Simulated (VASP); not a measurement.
Level of theory: PBE GGA, VASP's PBE PAW potentials (set 64) (plane waves; VASP).

VASP ran on this input.

File KPOINTS:
```
Regular mesh
0
Gamma
 8 8 8
```

### POSCAR
```
Li2O
1.0
  0.0000000000   2.3100000000   2.3100000000
  2.3100000000   0.0000000000   2.3100000000
  2.3100000000   2.3100000000   0.0000000000
Li O
2 1
Cartesian
  1.1550000000   1.1550000000   1.1550000000
  3.4650000000   3.4650000000   3.4650000000
  0.0000000000   0.0000000000   0.0000000000
```

### INCAR
```
LWAVE = .False.
LREAL = .False.   ! projection in real space or not
LASPH = .True.   ! aspherical one-centre terms
SIGMA = 0.05   ! width (eV)
IBRION = 2
EDIFFG = -0.02
EDIFF = 1E-6   ! SCF stop (eV)
ISMEAR = 0   ! Gaussian
PREC = Accurate
ALGO = Normal   ! blocked Davidson
NSW = 60   ! most ionic steps
ISIF = 3
SYSTEM = Li2O
ENCUT = 480
LCHARG = .False.
GGA = PE
NELM = 100   ! most electronic steps
```

POTCAR, in this order: Li O (PBE.64 set). Program: vasp_std.

### Question
What will the output report for the number of irreducible k-points (NKPTS), largest plane-wave count, number of space-group operations, FFT grid (NGX, NGY, NGZ)?

### Answer

| Property | Value |
|---|---|
| number of irreducible k-points (NKPTS) | 29 |
| largest plane-wave count | 609 |
| number of space-group operations | 48 |
| FFT grid (NGX, NGY, NGZ) | 24 × 24 × 24 |

The compound is Li2O in the antifluorite structure. This run relaxes it. Symmetry was kept, so distortions that lower it aren't found.
